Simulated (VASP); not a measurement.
Data:

```
SrBrF
1.0
    4.22572     0.00000     0.00000
    0.00000     4.22572     0.00000
    0.00000     0.00000     7.37210
Sr Br F
2 2 2
Direct
  0.00000   0.50000   0.81526
  0.50000   0.00000   0.18474
  0.50000   0.00000   0.64864
  0.00000   0.50000   0.35136
  0.50000   0.50000   0.00000
  0.00000   0.00000   0.00000
```

Method: r2SCAN meta-GGA, VASP's PBE PAW potentials (set 64) (plane waves; VASP). Settings: 520 eV cut-off, 7×7×4 Γ-centred mesh, Gaussian smearing of 0.010 eV, potentials Sr_sv Br F.

Problem. Give the direction-averaged independent-particle dielectric function (no local fields, no excitons; a broadening of 0.1 eV leaves a tail below the gap, and fine structure carries the noise of the k-mesh).

Solution. 
```csv
ħω (eV),ε₁,ε₂
0.00,3.16,0.00
0.30,3.16,0.00
0.60,3.17,0.00
0.90,3.18,0.00
1.20,3.19,0.01
1.50,3.21,0.01
1.80,3.24,0.01
2.10,3.27,0.01
2.40,3.30,0.01
2.70,3.34,0.02
3.00,3.39,0.02
3.30,3.45,0.02
3.60,3.52,0.02
3.90,3.60,0.03
4.20,3.70,0.03
4.50,3.81,0.04
4.80,3.95,0.05
5.10,4.12,0.06
5.40,4.34,0.08
5.70,4.64,0.12
6.00,5.02,0.30
6.30,5.55,0.38
6.60,6.03,0.96
6.90,6.48,1.79
7.20,7.63,3.11
7.50,6.77,5.83
7.80,4.62,7.20
8.10,2.20,5.94
8.40,1.39,5.61
8.70,1.31,5.37
9.00,0.24,3.98
9.30,0.34,3.06
9.60,0.74,2.41
9.90,1.20,2.67
10.20,1.26,2.48
10.50,1.09,2.94
10.80,0.93,2.57
11.10,1.08,2.58
11.40,0.94,2.86
11.80,0.52,2.60
```
ε₂ peaks at 7.9 eV (height 7.2); ε₁(0) averages 3.16, so the electronic refractive index below the gap tends to √3.16 = 1.78.

The structure comes from a computed database's SrBrF entry (P4/nmm); how it stands against other phases isn't given here. It was relaxed first.
